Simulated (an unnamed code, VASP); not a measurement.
# One calculation of Al3Sb2P, two programs

```
P Al Sb
1.0
    -2.06939    6.21102    2.92526
     2.06939   -6.21102    2.92526
     2.06939    6.21102   -2.92526
P Al Sb
1 3 2
Direct
  0.00316 0.00316 0.00000
  0.21626 0.71626 0.50000
  0.61477 0.76748 0.84729
  0.92018 0.76748 0.15271
  0.33303 0.99781 0.33522
  0.66259 0.99781 0.66478
```

Alike in both runs: task single point; functional PBE; k mesh 6 × 6 × 6; no spin polarisation.

```csv
,VASP,unnamed code
version,VASP 6.6.1,unnamed code
potentials or method,"VASP PAW PBE potentials, release 64 (P, Al, Sb)","plane waves, PAW"
plane-wave cutoff (eV),520,420
occupations,"gaussian, width 0.01 eV",fixed
valence electrons in the cell,24,44
```

```tsv
	VASP	unnamed code	unnamed code less VASP
gap on the k mesh at the Fermi level (eV)	0.80	0.81	+0.012
pressure (GPa)	4.3	4.2	-0.18
rms of the force components (eV/Å)	0.049	0.041	-0.0084
```

The two sets of potentials don't hold the same shells in valence.

Caveats: spin-orbit coupling is left out, which moves the levels of the heavy elements. A k mesh can miss the band edges.

Cost of the runs:

- unnamed code: 18 s of wall time on 2 threads of an Arm Neoverse N1, started by `dft run input.yaml --threads 2 --pin off --max-ram 3686MiB --backend cpu --events-out ev --progress --plain --runs-dir out`.

Each run was timed once on a shared host, so it is rough. A run may also have computed things that aren't shown. The unnamed code was a development build.
